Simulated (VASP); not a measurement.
Computed with PBE GGA, VASP's PBE PAW potentials (set 64) (plane waves; VASP).

A VASP calculation is set up with these files.

File POSCAR:
```
TlBr
4.0476670
  1.0000000677   0.0000000000   0.0000000000
  0.0000000000   1.0000000677   0.0000000000
  0.0000000000   0.0000000000   1.0000000677
Tl Br
1 1
Cartesian
  0.0000000000   0.0000000000   0.0000000000
  0.5000000338   0.5000000338   0.5000000338
```

**INCAR**
```
# general
SYSTEM =TlBr
PREC   =Accurate
ENCUT  =520
LREAL  =.FALSE.
LASPH  =.TRUE.

# electronic loop
EDIFF  =1E-6
NELM   =100
ALGO   =Normal
LMAXMIX=4

# smearing
ISMEAR =0
SIGMA  =0.05

# functional
GGA    =PE

# output
LWAVE  =.FALSE.
LCHARG =.TRUE.
```

File KPOINTS:
```
Automatic mesh
0
Gamma
6 6 6
0 0 0
```

POTCAR, in this order: Tl_d Br (PBE.64 set). Program: vasp_std.

Unless said otherwise, spin-orbit coupling is left out, though it shifts the bands of the heavy elements here.

Predict the energy per atom (σ→0), band gap (on the k-mesh).

```json
{
 "energy per atom (σ→0)": "-2.773 eV/atom",
 "band gap (on the k-mesh)": "1.99 eV"
}
```

**OSZICAR**
```
...
DAV:   6    -0.557380631503E+01    0.27309E+00   -0.47403E-01   628   0.372E+00    0.150E+00
DAV:   7    -0.554440696171E+01    0.29399E-01   -0.15438E-01   566   0.187E+00    0.831E-01
DAV:   8    -0.554515969415E+01   -0.75273E-03   -0.19124E-02   608   0.999E-01    0.136E-01
DAV:   9    -0.554495241371E+01    0.20728E-03   -0.16505E-03   646   0.229E-01    0.808E-02
DAV:  10    -0.554511374609E+01   -0.16133E-03   -0.38031E-04   572   0.111E-01    0.227E-02
DAV:  11    -0.554510957885E+01    0.41672E-05   -0.42175E-05   650   0.468E-02    0.534E-03
DAV:  12    -0.554511043392E+01   -0.85507E-06   -0.32429E-06   582   0.119E-02
   1 F= -.55451104E+01 E0= -.55451104E+01  d E =-.157460E-11
```

The compound is TlBr in the CsCl type structure. It was relaxed first.
